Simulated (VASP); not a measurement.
The input files of a VASP run:

File POSCAR:
```
NaCl
1
    0.0000000000     2.8764000000     2.8764000000
    2.8764000000     0.0000000000     2.8764000000
    2.8764000000     2.8764000000     0.0000000000
Na Cl
1 1
Direct
  0.0000000000   0.0000000000   0.0000000000
  0.5000000000   0.5000000000   0.5000000000
```

**INCAR**
```
SYSTEM = NaCl
PREC = Accurate
ENCUT = 400
EDIFF = 1E-6
NELM = 100
ALGO = Normal
LREAL = .FALSE.
LASPH = .TRUE.
ISMEAR = 0
SIGMA = 0.05
GGA = PE
LWAVE = .FALSE.
LCHARG = .FALSE.
ISIF = 2
IBRION = 0
NSW = 3
TEBEG = 300
```

File KPOINTS:
```
Automatic mesh
0
Gamma
6 6 6
0 0 0
```

POTCAR, in this order: Na_pv Cl (PBE.64 set). Program: vasp_std.

Q: With these input files VASP stops before the first electronic step. What is wrong in them, and how is it fixed?

A: The cause: molecular dynamics (IBRION = 0) was asked for without POTIM. VASP stops with an error: Fatal error! IBRION=0, but no entry for POTIM on file INCAR. MUST be specified! ----> I REFUSE TO CONTINUE WITH THIS SICK JOB ... BYE!!! <---- To mend it, set POTIM to the time step in fs (1 to 2 fs suits most solids). The plain static run on this cell (PBE GGA, plane waves, VASP's PBE PAW potentials (set 64)) converges, and its OSZICAR ends with
```
   1 F= -.67747290E+01 E0= -.67747290E+01  d E =-.295514E-16
```

The compound is NaCl in the rock salt structure. The cell was not relaxed at this level.
